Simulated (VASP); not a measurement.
Level of theory: SCAN meta-GGA, VASP's PBE PAW potentials (set 64) (plane waves; VASP).

VASP ran on this input.

### POSCAR
```
Mg2Sn
1
    0.0000000000     3.4309822870     3.4309822870
    3.4309822870     0.0000000000     3.4309822870
    3.4309822870     3.4309822870     0.0000000000
Mg Sn
2 1
Direct
  0.2500000000   0.2500000000   0.2500000000
  0.7500000000   0.7500000000   0.7500000000
  0.0000000000   0.0000000000   0.0000000000
```

### INCAR
```
LASPH = .TRUE.   ! aspherical one-centre terms
ALGO = Normal   ! blocked Davidson
PREC = Accurate
LMIXTAU = .TRUE.
LCHARG = .FALSE.
ENCUT = 520   ! plane-wave cut-off (eV)
METAGGA = SCAN
LWAVE = .FALSE.
EDIFF = 1E-7   ! SCF stop (eV)
NELM = 100
LMAXMIX = 4
ISMEAR = 0   ! Gaussian
LREAL = .FALSE.
SYSTEM = Mg2Sn
ISIF = 2   ! forces and stress, cell fixed
SIGMA = 0.05   ! width (eV)
```

KPOINTS:
```
Automatic mesh
0
Gamma
6 6 6
0 0 0
```

POTCAR, in this order: Mg Sn_d (PBE.64 set). Program: vasp_std.

### Question
What will the output report for the number of irreducible k-points (NKPTS), largest plane-wave count, number of space-group operations, FFT grid (NGX, NGY, NGZ)?

### Answer

```
Property                                      Result
--------------------------------------  ------------
number of irreducible k-points (NKPTS)            16
largest plane-wave count                        2200
number of space-group operations                  48
FFT grid (NGX, NGY, NGZ)                36 × 36 × 36
```

The compound is Mg2Sn in the antifluorite structure. This cell is one point of a volume scan, at 1.06 of the reference volume.
